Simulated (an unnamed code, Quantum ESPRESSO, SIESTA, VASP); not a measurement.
**LaSi₃Ru (I4mm, 5 atoms in the cell) computed with different codes at matched settings**

Self-consistent single point.

```
CELL_PARAMETERS angstrom
     -2.13273     2.13273     4.98224
      2.13273    -2.13273     4.98224
      2.13273     2.13273    -4.98224
ATOMIC_POSITIONS crystal
  La 0.99929 0.99929 0.00000
  Si 0.41773 0.41773 0.00000
  Si 0.26066 0.76066 0.50000
  Si 0.76066 0.26066 0.50000
  Ru 0.65565 0.65565 0.00000
```

Shared settings, as the unnamed code writes them: kpoints.mp_grid.grid = 3 3 3; scf.occupations.method = gaussian; scf.occupations.width = 0.05 eV. Potentials and cutoffs stand in the table.

```
code                                                                                                                                      model  pressure (GPa)  largest force (eV/Å)       cutoff
----------------  -----------------------------------------------------------------------------------------------------------------------------  --------------  --------------------  -----------
SIESTA            GGA PBEsol, numerical atomic orbitals DZP, PseudoDojo PBEsol standard norm-conserving potentials (rewritten from UPF to PSML)           -0.95                 0.204  grid 400 Ry
Quantum ESPRESSO                                                                           PBEsol, GBRV 1.5 ultrasoft (PBESOL) pseudopotentials           -2.81                 0.199        40 Ry
VASP                                                                                                 PBEsol, VASP's PBE PAW potentials (set 64)           -2.99                 0.182       300 eV
unnamed                                                                                                         PBEsol, PAW files made with PBE           -2.83                 0.192      default
```

Size of the force on each atom (eV/Å): Sizes of forces hide their directions.

```tsv
code	La1	Si2	Si3	Si4	Ru5
SIESTA	0.204	0.141	0.123	0.123	0.182
Quantum ESPRESSO	0.091	0.171	0.060	0.060	0.199
VASP	0.088	0.169	0.051	0.051	0.182
unnamed code	0.085	0.173	0.052	0.052	0.192
```

On the unnamed code's run: spin polarisation is off.

The spread over the programs that give each value: pressure within 2.04 GPa; largest force within 0.022 eV/Å.

SIESTA uses small atom-centred bases, whose incompleteness enters pressures, forces and empty levels differently from a plane-wave cutoff. The unnamed code's pressure is given at a fixed set of plane waves, as the other plane-wave codes print theirs; with its correction for the finite basis it is -2.79 GPa. In the pressure, SIESTA (by 1.89) lies more than 1 GPa from the median of the plane-wave programs. In the force vectors, SIESTA (by 0.117) lies more than 0.08 eV/Å from the median of the plane-wave programs.

On the base mesh (9 9 9) the same programs gave: the unnamed code pressure -3.01 GPa; Quantum ESPRESSO pressure -3.00 GPa; SIESTA pressure -1.28 GPa; VASP pressure -3.17 GPa. The forces above are far from converged with the 3 3 3 mesh: in the unnamed code, the force on Si2 is 0.173 eV/Å there, but 0.088 eV/Å in the opposite direction on 9 9 9. They compare the codes at equal settings and don't give the crystal's true forces.

VASP's run is marked for a possible Pulay error in its stress at this cutoff; no cutoff test was made.

The starting cell comes from a database of computed structures (which also holds hypothetical and non-ambient phases and stackings), without a prior relaxation at this level.

Keys are those of the unnamed code.
